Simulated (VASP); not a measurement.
# Bi2AsN (P-4m2) in VASP: single point with PBE

Aim: the single point of Bi2AsN with PBE.

All numbers are computed with VASP 6.6.1; they aren't measurements. Logs are shortened: lines on timing, memory, paths and dates and some standing lists are left out, and cuts for length are marked.

### Step 1. Starting point

It takes space group P-4m2 (No. 115, tetragonal). Conventional cell: a = 4.017 Å, b = 4.017 Å, c = 5.681 Å, α = 90.00°, β = 90.00°, γ = 90.00°. N (site symmetry -4m2) is surrounded by 4 Bi at 2.46 Å. As (site symmetry -4m2) is surrounded by 4 Bi at 2.46 Å. Bi (site symmetry 2mm) has 2 N at 2.46 Å and 2 As at 2.46 Å as nearest neighbours.

The cell was built by a generator and needn't be a form met in nature.

### Step 2. Single point, PBE

The input, INCAR:

```
SYSTEM = Bi2AsN
PREC = Accurate
ENCUT = 520
EDIFF = 1E-6
ISMEAR = 0
SIGMA = 0.1
LREAL = .FALSE.
LASPH = .TRUE.
NELM = 80
ALGO = Normal
ISIF = 2
LWAVE = .FALSE.
LCHARG = .FALSE.
GGA = PE
NBANDS = 28
```

The input, KPOINTS:

```
Automatic mesh
0
G
  4 4 4
  0 0 0
```

The input, POSCAR:

```
Bi2AsN
1.0
    4.0171600000      0.0000000000      0.0000000000
    0.0000000000      4.0171600000      0.0000000000
    0.0000000000      0.0000000000      5.6811300000
N As Bi
1 1 2
Direct
    0.0000000000      0.0000000000      0.0000000000
    0.5000000000      0.5000000000      0.5000000000
    0.0000000000      0.5000000000      0.2500000000
    0.5000000000      0.0000000000      0.7500000000
```

Potentials or basis: VASP PAW PBE potentials, release 64 (N, As, Bi_d).

Command:

```console
$ cat potpaw_PBE.64/N/POTCAR potpaw_PBE.64/As/POTCAR potpaw_PBE.64/Bi_d/POTCAR > POTCAR
$ mpirun -np 1 vasp_std > vasp.out
```

OUTCAR:

```text
SYSTEM = Bi2AsN
   PREC = Accurate
   ENCUT = 520
   EDIFF = 1E-6
   ISMEAR = 0
   LREAL = .FALSE.
   LASPH = .TRUE.
   NELM = 80
   ISIF = 2
   GGA = PE

 ion  position               nearest neighbor table
   1  0.000  0.000  0.000-   3 2.46   4 2.46   3 2.46   4 2.46
   2  0.500  0.500  0.500-   3 2.46   4 2.46   4 2.46   3 2.46
   3  0.000  0.500  0.250-   1 2.46   2 2.46   1 2.46   2 2.46
   4  0.500  0.000  0.750-   1 2.46   2 2.46   2 2.46   1 2.46

  LATTYP: Found a simple tetragonal cell.
 ALAT       =     4.0171600000
 C/A-ratio  =     1.4142155154

  Lattice vectors:

 A1 = (   4.0171600000,   0.0000000000,   0.0000000000)
 A2 = (   0.0000000000,   4.0171600000,   0.0000000000)
 A3 = (   0.0000000000,   0.0000000000,   5.6811300000)

Analysis of symmetry for initial positions (statically):
=====================================================================
 Subroutine PRICEL returns:
 Original cell was already a primitive cell.

 Routine SETGRP: Setting up the symmetry group for a
 simple tetragonal supercell.

 Subroutine GETGRP returns: Found  8 space group operations
 (whereof  8 operations were pure point group operations)
 out of a pool of 16 trial point group operations.

The static configuration has the point symmetry D_2d.

Analysis of symmetry for dynamics (positions and initial velocities):
=====================================================================
 Subroutine PRICEL returns:
 Original cell was already a primitive cell.

 Routine SETGRP: Setting up the symmetry group for a
 simple tetragonal supercell.

 Subroutine GETGRP returns: Found  8 space group operations
 (whereof  8 operations were pure point group operations)
 out of a pool of 16 trial point group operations.

The dynamic configuration has the point symmetry D_2d.

 Subroutine INISYM returns: Found  8 space group operations
 (whereof  8 operations are pure point group operations),
 and found     1 'primitive' translations

----------------------------------------------------------------------------------------

                                     Primitive cell

  volume of cell :      91.6797

  direct lattice vectors                    reciprocal lattice vectors
     4.017160000  0.000000000  0.000000000     0.248932081  0.000000000  0.000000000
     0.000000000  4.017160000  0.000000000     0.000000000  0.248932081  0.000000000
     0.000000000  0.000000000  5.681130000     0.000000000  0.000000000  0.176021320

  length of vectors
     4.017160000  4.017160000  5.681130000     0.248932081  0.248932081  0.176021320

  position of ions in fractional coordinates (direct lattice)
     0.000000000  0.000000000  0.000000000
     0.500000000  0.500000000  0.500000000
     0.000000000  0.500000000  0.250000000
     0.500000000  0.000000000  0.750000000

  ion indices of the primitive-cell ions
   primitive index   ion index
                 1           1
                 2           2
                 3           3
                 4           4

----------------------------------------------------------------------------------------

 KPOINTS: Automatic mesh

Automatic generation of k-mesh.
 Grid dimensions read from file:
 generate k-points for:    4    4    4

 Generating k-lattice:

  Cartesian coordinates                     Fractional coordinates (reciprocal lattice)
     0.062233020  0.000000000  0.000000000     0.250000000  0.000000000  0.000000000
     0.000000000  0.062233020  0.000000000     0.000000000  0.250000000  0.000000000
     0.000000000  0.000000000  0.044005330     0.000000000  0.000000000  0.250000000

  Length of vectors
     0.062233020  0.062233020  0.044005330

  Shift w.r.t. Gamma in fractional coordinates (k-lattice)
     0.000000000  0.000000000  0.000000000

 Subroutine IBZKPT returns following result:
 ===========================================

 Found     18 irreducible k-points:

 Following reciprocal coordinates:
            Coordinates               Weight
  0.000000  0.000000  0.000000      1.000000
  0.250000  0.000000  0.000000      4.000000
  0.500000  0.000000  0.000000      2.000000
  0.250000  0.250000  0.000000      4.000000
  0.500000  0.250000  0.000000      4.000000
  0.500000  0.500000  0.000000      1.000000
[... 10 lines left out ...]
  0.500000  0.250000  0.500000      4.000000
  0.500000  0.500000  0.500000      1.000000
   k-points           NKPTS =     18   k-points in BZ     NKDIM =     18   number of bands    NBANDS=     28
   number of dos      NEDOS =    301   number of ions     NIONS =      4
   total plane-waves  NPLWV =  37800
   dimension x,y,z NGX =    30 NGY =   30 NGZ =   42
   dimension x,y,z NGXF=    60 NGYF=   60 NGZF=   84
   ions per type =               1   1   2
   NGX,Y,Z   is equivalent  to a cutoff of  12.42, 12.42, 12.29 a.u.
   NGXF,Y,Z  is equivalent  to a cutoff of  24.83, 24.83, 24.58 a.u.
 SYSTEM =  Bi2AsN
   PREC   = accura    normal or accurate (medium, high low for compatibility)
   ISTART =      0    job   : 0-new  1-cont  2-samecut
   ICHARG =      2    charge: 1-file 2-atom 10-const
   ISPIN  =      1    spin polarized calculation?
   LNONCOLLINEAR =      F non collinear calculations
   LSORBIT =      F    spin-orbit coupling
   LASPH  =      T    aspherical Exc in radial PAW
   ENCUT  =  520.0 eV  38.22 Ry    6.18 a.u.   7.47  7.47 10.56*2*pi/ulx,y,z
   NELM   =     80;   NELMIN=  2; NELMDL= -5     # of ELM steps
   EDIFF  = 0.1E-05   stopping-criterion for ELM
   LREAL  =      F    real-space projection
   EDIFFG = 0.1E-04   stopping-criterion for IOM
   NSW    =      0    number of steps for IOM
   IBRION =     -1    ionic relax: 0-MD 1-quasi-New 2-CG
   NFREE  =      0    steps in history (QN), initial steepest desc. (CG)
   ISIF   =      2    stress and relaxation
   ISYM   =      2    0-nonsym 1-usesym 2-fastsym
   POTIM  = 0.5000    time-step for ionic-motion
   TEBEG  =    0.0;   TEEND  =   0.0 temperature during run
   PSTRESS=    0.0 pullay stress
   NELECT =      40.0000    total number of electrons
   NUPDOWN=      -1.0000    fix difference up-down
   EMIN   =  10.00;   EMAX   =-10.00  energy-range for DOS
   EFERMI =   0.00;   METHOD = LEGACY
   ISMEAR =     0;   SIGMA  =   0.10  broadening in eV -4-tet -1-fermi 0-gaus
   EFERMI_NEDOS =   21; number of points for ismear=-14 and -15
   IALGO  =     38    algorithm
   IMIX   =      4    mixing-type and parameters
     AMIX     =   0.40;   BMIX     =  1.00
     AMIX_MAG =   1.60;   BMIX_MAG =  1.00
  volume/ion in A,a.u.               =      22.92       154.67
  Fermi-wavevector in a.u.,A,eV,Ry     =   1.241663  2.346403 20.976478  1.541728
  Thomas-Fermi vector in A             =   2.376051
   LORBIT       =      0    0 simple, 1 ext, 2 COOP (PROOUT), +10 PAW based schemes
   GGA     = PE    functional components
   LHFCALC =     F    Hartree Fock is set to
   AEXX    =    0.0000 exact exchange contribution
   IVDW    =     0    specifies the selected vdW correction
   LEPSILON=     F    determine dielectric tensor
   LRPA    =     F    only Hartree local field effects (RPA)
 non-spin polarized calculation
 Gauss-broadening in eV      SIGMA  =   0.10
  energy-cutoff  :      520.00
  volume of cell :       91.68
 maximum number of plane-waves:      2497
 NGX is ok and might be reduce to    30
   NGX = 15   NGY = 15   NGZ = 21

 number of electron      40.0000013 magnetization

 Free energy of the ion-electron system (eV)
  ---------------------------------------------------
  ext. energy  EPLUGINS =         0.00000000
  ---------------------------------------------------
  free energy    TOTEN  =       -15.67115825 eV

  energy without entropy =      -15.66064306  energy(sigma->0) =      -15.66590065

 E-fermi :   7.0672     XC(G=0): -10.0306

 val. band max:        7.0470567977   @ k =   0.5000   0.5000   0.2500
 cond. band min:       7.1020186447   @ k =   0.5000   0.5000   0.0000
 fundamental gap:      0.0549618471
 Fermi energy:         7.0672101250

 k-point     1 :       0.0000    0.0000    0.0000
  band No.  band energies     occupation
      1     -16.3163      2.00000
      2     -16.2974      2.00000
      3     -16.2974      2.00000
      4     -16.2701      2.00000
      5     -16.1330      2.00000
      6     -16.1119      2.00000
[... 20 lines left out ...]
     27      13.5109      0.00000
     28      13.6401      0.00000

 k-point     2 :       0.2500    0.0000    0.0000
  band No.  band energies     occupation
      1     -16.3353      2.00000
      2     -16.2948      2.00000
      3     -16.2770      2.00000
      4     -16.2462      2.00000
      5     -16.1354      2.00000
      6     -16.1206      2.00000
[... 20 lines left out ...]
     27      12.9944      0.00000
     28      14.6081      0.00000

 k-point     3 :       0.5000    0.0000    0.0000
  band No.  band energies     occupation
      1     -16.3514      2.00000
      2     -16.2923      2.00000
      3     -16.2653      2.00000
      4     -16.2167      2.00000
      5     -16.1347      2.00000
      6     -16.1323      2.00000
[... 20 lines left out ...]
     27      14.7818      0.00000
     28      14.8163      0.00000

 k-point     4 :       0.2500    0.2500    0.0000
  band No.  band energies     occupation
      1     -16.3673      2.00000
      2     -16.2770      2.00000
      3     -16.2471      2.00000
      4     -16.2338      2.00000
      5     -16.1422      2.00000
      6     -16.1313      2.00000
[... 392 lines left out ...]
     27      14.4666      0.00000
     28      15.2439      0.00000

 k-point    17 :       0.5000    0.2500    0.5000
  band No.  band energies     occupation
      1     -16.3748      2.00000
      2     -16.2888      2.00000
      3     -16.2316      2.00000
      4     -16.2082      2.00000
      5     -16.1452      2.00000
      6     -16.1391      2.00000
[... 20 lines left out ...]
     27      14.0748      0.00000
     28      14.5358      0.00000

 k-point    18 :       0.5000    0.5000    0.5000
  band No.  band energies     occupation
      1     -16.3918      2.00000
      2     -16.2827      2.00000
      3     -16.1991      2.00000
      4     -16.1991      2.00000
      5     -16.1479      2.00000
      6     -16.1479      2.00000
[... 20 lines left out ...]
     27      14.2470      0.00000
     28      14.2470      0.00000

------------------------ aborting loop because EDIFF is reached ----------------------------------------

  FORCE on cell =-STRESS in cart. coord.  units (eV):
  Direction    XX          YY          ZZ          XY          YZ          ZX
  --------------------------------------------------------------------------------------
  -------------------------------------------------------------------------------------
  Total       13.7248017     13.7248017     13.0505335      0.0000000      0.0000000      0.0000000
  in kB      239.8521820    239.8521820    228.0687924      0.0000000      0.0000000      0.0000000
  external PRESSURE =     235.9243855 kB  Pullay stress =       0.0000000 kB

 VOLUME and BASIS-vectors are now :
 -----------------------------------------------------------------------------
  energy-cutoff  :      520.00
  volume of cell :       91.68
      direct lattice vectors                 reciprocal lattice vectors
     4.017160000  0.000000000  0.000000000     0.248932081  0.000000000  0.000000000
     0.000000000  4.017160000  0.000000000     0.000000000  0.248932081  0.000000000
     0.000000000  0.000000000  5.681130000     0.000000000  0.000000000  0.176021320

 POSITION                                       TOTAL-FORCE (eV/Angst)
 -----------------------------------------------------------------------------------
      0.00000      0.00000      0.00000         0.000000      0.000000      0.000000
      2.00858      2.00858      2.84056         0.000000     -0.000000      0.000000
      0.00000      2.00858      1.42028         0.000000      0.000000     -4.863185
      2.00858      0.00000      4.26085        -0.000000      0.000000      4.863185
 -----------------------------------------------------------------------------------
    total drift:                                0.000000     -0.000000      0.000000

  FREE ENERGIE OF THE ION-ELECTRON SYSTEM (eV)
  ---------------------------------------------------
  free  energy   TOTEN  =       -15.6711582505 eV

  energy  without entropy=      -15.6606430573  energy(sigma->0) =      -15.66590065
```

Wall time 20 s (1 thread of Intel Xeon 6975P-C (Granite Rapids), shared host); peak memory 0.2 GiB.

What came out:

* Free energy: -15.6712 eV
* Pressure: 23.6 GPa
* Largest force: 4.863 eV/Å
* Band gap on the k mesh: none (metal or under the smearing width)

Forces in eV/Å, atoms in the order of the input:
```
N    0.000  0.000  0.000
As   0.000  0.000  0.000
Bi   0.000  0.000 -4.863
Bi   0.000  0.000  4.863
```

Stress tensor (GPa, compression positive):
```
23.99  0.00  0.00
 0.00 23.99  0.00
 0.00  0.00 22.81
```

Caveat: the k mesh is coarse (spacing up to 0.39 Å⁻¹), so the values aren't converged; so large a pressure means that the cell lies far from this level's equilibrium, or that cutoff or potentials fall short; spin-orbit coupling is left out, which moves the levels of the heavy elements; forces of over 1 eV/Å show positions far from the minimum, so gaps and moduli don't describe the material at rest.
